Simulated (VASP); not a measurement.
Calculation: LDA (Ceperley-Alder, Perdew-Zunger), VASP's LDA PAW potentials (set 64) (plane waves; VASP).

VASP ran on this input.

**POSCAR**
```
AlB2
1
    1.4775193265    -2.5591380823    -0.0000000000
    1.4775193265     2.5591380823    -0.0000000000
    0.0000000000     0.0000000000     3.2018379759
Al B
1 2
Direct
  0.0000000000   0.0000000000   0.0000000000
  0.3333330000   0.6666670000   0.5000000000
  0.6666670000   0.3333330000   0.5000000000
```

### INCAR
```
SYSTEM = AlB2
PREC = Accurate
ENCUT = 620
EDIFF = 1E-6
NELM = 100
ALGO = Normal
LREAL = .FALSE.
LASPH = .TRUE.
ISMEAR = 1
SIGMA = 0.1
LWAVE = .FALSE.
LCHARG = .FALSE.
IBRION = 2
ISIF = 3
NSW = 40
EDIFFG = -0.02
PSTRESS = 100
```

### KPOINTS
```
Automatic mesh
0
G
  12 12 10
```

POTCAR, in this order: Al B (LDA.64 set). Program: vasp_std.

Energy and stress use the plane-wave basis of the starting cell.

### Question
Estimate the energy per atom (σ→0), volume per atom, band gap (on the k-mesh).

### Answer

```
Quantity                                                    Result
------------------------  ----------------------------------------
energy per atom (σ→0)                       -621.3 kJ/mol of atoms
band gap (on the k-mesh)  none (metal, semimetal or under 0.01 eV)
volume per atom                                       7.88 Å³/atom
```

File OSZICAR:
```
...
   3 F= -.17841753E+02 E0= -.17841886E+02  d E =-.863224E-02
       N       E                     dE             d eps       ncg     rms          rms(c)
DAV:   1    -0.193186940808E+02    0.12221E-02   -0.14831E-02  2544   0.108E+00    0.812E-02
DAV:   2    -0.193183903184E+02    0.30376E-03   -0.72336E-04  2328   0.193E-01    0.404E-02
DAV:   3    -0.193183305282E+02    0.59790E-04   -0.27573E-04  2248   0.106E-01    0.108E-02
DAV:   4    -0.193183287494E+02    0.17788E-05   -0.85658E-06  2104   0.253E-02    0.358E-03
DAV:   5    -0.193183286483E+02    0.10114E-06   -0.48886E-07  1240   0.509E-03
   4 F= -.17842147E+02 E0= -.17842218E+02  d E =-.394684E-03
```

The compound is AlB2 in the AlB2 type structure. This run relaxes it under an external pressure of 10 GPa. Symmetry was kept, so distortions that lower it aren't found. The electron count is odd and the run is not spin-polarised, which forces a metal.
